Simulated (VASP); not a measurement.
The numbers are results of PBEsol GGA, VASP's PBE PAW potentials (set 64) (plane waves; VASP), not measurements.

Input for VASP

**INCAR**
```
SIGMA  =  0.1   ! width (eV)
EDIFF  =  1E-6   ! SCF stop (eV)
LREAL  =  .FALSE.   ! projection in real space or not
GGA  =  PS
LMAXMIX  =  6   ! l cut-off of mixed one-centre charges
LASPH  =  .TRUE.   ! aspherical one-centre terms
ISMEAR  =  1   ! Methfessel-Paxton
ENCUT  =  500   ! plane-wave cut-off (eV)
LWAVE  =  .FALSE.
SYSTEM  =  HgTe
EDIFFG  =  -0.02   ! ionic stop
IBRION  =  2
LCHARG  =  .FALSE.
ISIF  =  3   ! ions, shape and volume
PREC  =  Accurate
NSW  =  40   ! most ionic steps
NELM  =  100   ! most electronic steps
ALGO  =  Normal   ! blocked Davidson
PSTRESS  =  50   ! kbar
```

### KPOINTS
```
Automatic mesh
0
G
9 9 5
```

### POSCAR
```
HgTe
1
    4.0393726147     0.0000000000    -0.0000000000
   -2.0196863073     3.4981994487     0.0000000000
    0.0000000000     0.0000000000     7.2415694483
Hg Te
2 2
Direct
  0.0000000000   0.0000000000   1.0000000000
  0.0000000000   0.0000000000   0.5000000000
  0.3333330000   0.6666670000   0.2500000000
  0.6666670000   0.3333330000   0.7500000000
```

POTCAR, in this order: Hg Te (PBE.64 set). Program: vasp_std.

Unless said otherwise, spin-orbit coupling is left out, though it shifts the bands of the heavy elements here.

What does the run give for the energy per atom (σ→0), volume per atom, band gap (on the k-mesh)?

The energy per atom (σ→0) is -2016 meV/atom and the band gap (on the k-mesh) comes out as none (metal, semimetal or under 0.01 eV). The volume per atom is 25.59 Å³/atom.

File OSZICAR:
```
...
       N       E                     dE             d eps       ncg     rms          rms(c)
DAV:   1    -0.806757375431E+01    0.53907E-02   -0.38064E-02  1752   0.195E+00    0.294E-01
DAV:   2    -0.806624745184E+01    0.13263E-02   -0.37597E-03  1644   0.761E-01    0.107E-01
DAV:   3    -0.806611175574E+01    0.13570E-03   -0.38261E-04  1788   0.161E-01    0.101E-01
DAV:   4    -0.806608593648E+01    0.25819E-04   -0.51552E-05  1664   0.558E-02    0.265E-02
DAV:   5    -0.806607939754E+01    0.65389E-05   -0.29031E-05  1818   0.558E-02    0.181E-02
DAV:   6    -0.806608002701E+01   -0.62947E-06   -0.30385E-06  1298   0.187E-02
   5 F= -.48718338E+01 E0= -.48714905E+01  d E =-.410055E-04
```

The structure was generated: HgTe was put into the NiAs type type (P6_3/mmc), which need not be its known phase. This run relaxes it under an external pressure of 5 GPa. F and E0 in the last line of OSZICAR include the pressure–volume term and so are enthalpies of the four-atom cell; the energy per atom given above leaves that term out. Symmetry was kept, so distortions that lower it aren't found.
